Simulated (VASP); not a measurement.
These are PBEsol GGA, VASP's PBE PAW potentials (set 64) (plane waves; VASP) values and carry that method's errors.

VASP ran on this input.

**POSCAR**
```
YN
3.4333660
  0.0000000000   0.7071067476   0.7071067476
  0.7071067476   0.0000000000   0.7071067476
  0.7071067476   0.7071067476   0.0000000000
Y N
1 1
Direct
  0.0000000000   0.0000000000   0.0000000000
  0.5000000000   0.5000000000   0.5000000000
```

**KPOINTS**
```
Automatic mesh
0
Gamma
11 11 11
0 0 0
```

INCAR:
```
ALGO  =  Normal
EDIFF  =  1E-7
ENCUT  =  520
GGA  =  PS
ISIF  =  2
ISMEAR  =  -5
LASPH  =  .True.
LCHARG  =  .True.
LMAXMIX  =  4
LORBIT  =  11
LREAL  =  .False.
LWAVE  =  .False.
NEDOS  =  601
NELM  =  100
PREC  =  Accurate
SYSTEM  =  YN
```

POTCAR, in this order: Y_sv N (PBE.64 set). Program: vasp_std.

Output of the run:

File OUTCAR:
```
 ion  position               nearest neighbor table
   1  0.000  0.000  0.000-   2 2.43   2 2.43   2 2.43   2 2.43   2 2.43   2 2.43
   2  0.500  0.500  0.500-   1 2.43   1 2.43   1 2.43   1 2.43   1 2.43   1 2.43
  LATTYP: Found a face centered cubic cell.
 ALAT       =     4.8555125310
 Subroutine PRICEL returns:
 Original cell was already a primitive cell.
 Subroutine GETGRP returns: Found 48 space group operations
The static configuration has the point symmetry O_h .
The dynamic configuration has the point symmetry O_h .
 Subroutine INISYM returns: Found 48 space group operations
 Subroutine IBZKPT returns following result:
 Found     56 irreducible k-points:

 Following reciprocal coordinates:
            Coordinates               Weight
  0.000000  0.000000  0.000000      1.000000
  0.090909  0.000000  0.000000      8.000000
  0.181818  0.000000  0.000000      8.000000
  0.272727  0.000000  0.000000      8.000000
  0.363636  0.000000  0.000000      8.000000
  0.454545  0.000000  0.000000      8.000000
  0.090909  0.090909  0.000000      6.000000
  0.181818  0.090909  0.000000     24.000000
  0.272727  0.090909  0.000000     24.000000
  0.363636  0.090909  0.000000     24.000000
  0.454545  0.090909  0.000000     24.000000
 -0.454545  0.090909  0.000000     24.000000
 -0.363636  0.090909  0.000000     24.000000
 -0.272727  0.090909  0.000000     24.000000
 -0.181818  0.090909  0.000000     24.000000
 -0.090909  0.090909  0.000000     12.000000
  0.181818  0.181818  0.000000      6.000000
  0.272727  0.181818  0.000000     24.000000
  0.363636  0.181818  0.000000     24.000000
  0.454545  0.181818  0.000000     24.000000
 -0.454545  0.181818  0.000000     24.000000
 -0.363636  0.181818  0.000000     24.000000
 -0.272727  0.181818  0.000000     24.000000
 -0.181818  0.181818  0.000000     12.000000
...
```

**OSZICAR**
```
       N       E                     dE             d eps       ncg     rms          rms(c)
DAV:   1     0.558296173587E+02    0.55830E+02   -0.86901E+03  1344   0.133E+03
DAV:   2    -0.189848781988E+02   -0.74814E+02   -0.68451E+02  1788   0.257E+02
DAV:   3    -0.224092070941E+02   -0.34243E+01   -0.33998E+01  1772   0.485E+01
DAV:   4    -0.225078443842E+02   -0.98637E-01   -0.98598E-01  1716   0.799E+00
DAV:   5    -0.225098726417E+02   -0.20283E-02   -0.20282E-02  1760   0.968E-01    0.337E+01
DAV:   6    -0.193319142373E+02    0.31780E+01   -0.16112E+01  1592   0.294E+01    0.337E+01
DAV:   7    -0.191622342649E+02    0.16968E+00   -0.12262E+00  1660   0.844E+00    0.245E+01
DAV:   8    -0.191414543482E+02    0.20780E-01   -0.26912E-01  1644   0.475E+00    0.780E+00
DAV:   9    -0.191307804813E+02    0.10674E-01   -0.44244E-02  1676   0.172E+00    0.795E-01
DAV:  10    -0.191308257905E+02   -0.45309E-04   -0.61073E-04  1644   0.259E-01    0.658E-01
DAV:  11    -0.191309149571E+02   -0.89167E-04   -0.83937E-04  1536   0.312E-01    0.754E-02
DAV:  12    -0.191309120720E+02    0.28851E-05   -0.63286E-05  1584   0.789E-02    0.113E-01
DAV:  13    -0.191309117863E+02    0.28566E-06   -0.43827E-06  1848   0.196E-02    0.352E-02
DAV:  14    -0.191309113809E+02    0.40546E-06   -0.77921E-07  1596   0.866E-03    0.141E-02
DAV:  15    -0.191309111339E+02    0.24698E-06   -0.36796E-07  1544   0.610E-03    0.105E-03
DAV:  16    -0.191309111160E+02    0.17941E-07   -0.75693E-09   744   0.973E-04
   1 F= -.19130911E+02 E0= -.19130911E+02  d E =0.000000E+00
```

### OUTCAR
```
------------------------ aborting loop because EDIFF is reached ----------------------------------------
  FORCE on cell =-STRESS in cart. coord.  units (eV):
  Direction    XX          YY          ZZ          XY          YZ          ZX
  --------------------------------------------------------------------------------------
  Total       -0.0082403     -0.0082403     -0.0082403      0.0000000      0.0000000      0.0000000
  in kB       -0.4613288     -0.4613288     -0.4613288      0.0000000      0.0000000      0.0000000
  external PRESSURE =      -0.4613288 kB  Pullay stress =       0.0000000 kB
  volume of cell :       28.62
      direct lattice vectors                 reciprocal lattice vectors
     0.000000000  2.427756265  2.427756265    -0.205951482  0.205951482  0.205951482
     2.427756265  0.000000000  2.427756265     0.205951482 -0.205951482  0.205951482
     2.427756265  2.427756265  0.000000000     0.205951482  0.205951482 -0.205951482
 POSITION                                       TOTAL-FORCE (eV/Angst)
 -----------------------------------------------------------------------------------
      0.00000      0.00000      0.00000        -0.000000      0.000000     -0.000000
      2.42776      2.42776      2.42776         0.000000     -0.000000      0.000000
 -----------------------------------------------------------------------------------
    total drift:                                0.000000      0.000000      0.000000
  FREE ENERGIE OF THE ION-ELECTRON SYSTEM (eV)
  ---------------------------------------------------
  free  energy   TOTEN  =       -19.1309111160 eV

  energy  without entropy=      -19.1309111160  energy(sigma->0) =      -19.13091112

 total charge

# of ion       s       p       d       f       tot
--------------------------------------------------
    1        2.200   6.567   1.107   0.099   9.972
    2        1.240   2.407   0.000   0.000   3.646
--------------------------------------------------
tot          3.439   8.974   1.107   0.099  13.619
```
(Selected blocks of OUTCAR.)

The compound is YN in the rock salt structure. It was relaxed first.
